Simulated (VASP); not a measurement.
A run of VASP 6.6.1:

The input INCAR:

```
SYSTEM = Si
PREC     = Accurate       ! precision mode
ENCUT    = 520            ! plane-wave cutoff, eV
EDIFF    = 1E-7           ! SCF threshold, eV
ISMEAR   = -1             ! smearing method
SIGMA    = 0.1            ! smearing width, eV
LREAL    = .False.        ! projectors in reciprocal space
LASPH    = .True.         ! aspherical terms in the spheres
NELM     = 80             ! most SCF steps
ALGO     = Normal         ! electronic algorithm
ISIF     = 2              ! what is computed and relaxed
LWAVE    = .False.        ! write WAVECAR
LCHARG   = .False.        ! write CHGCAR
GGA      = RE             ! functional
NBANDS   = 13             ! bands
```

File KPOINTS:

```
regular mesh
0
Gamma
  9 9 14
  0 0 0
```

The input POSCAR:

```
Si
1.0
    4.3661152503      0.0000000000      0.0000000000
   -2.1830576252      3.7811667226      0.0000000000
    0.0000000000      0.0000000000      2.4997841868
Si
3
Direct
    1.0000000000      0.0000000000      0.0000000000
    0.3333333333      0.6666666667      0.5000000000
    0.6666666667      0.3333333333      0.5000000000
```

Potentials or basis: VASP PAW PBE potentials, release 64 (Si).

The run is started by

```bash
$ cat potpaw_PBE.64/Si/POTCAR > POTCAR
$ mpirun -np 1 vasp_std > vasp.out
```

Hardware: 1 thread of Intel Xeon 6975P-C (shared host).

How long does it take, and how much memory?

Wall time 25 s on 1 thread of Intel Xeon 6975P-C (shared host), peak memory 0.17 GiB. Counts: scf iterations 13, k points 96.
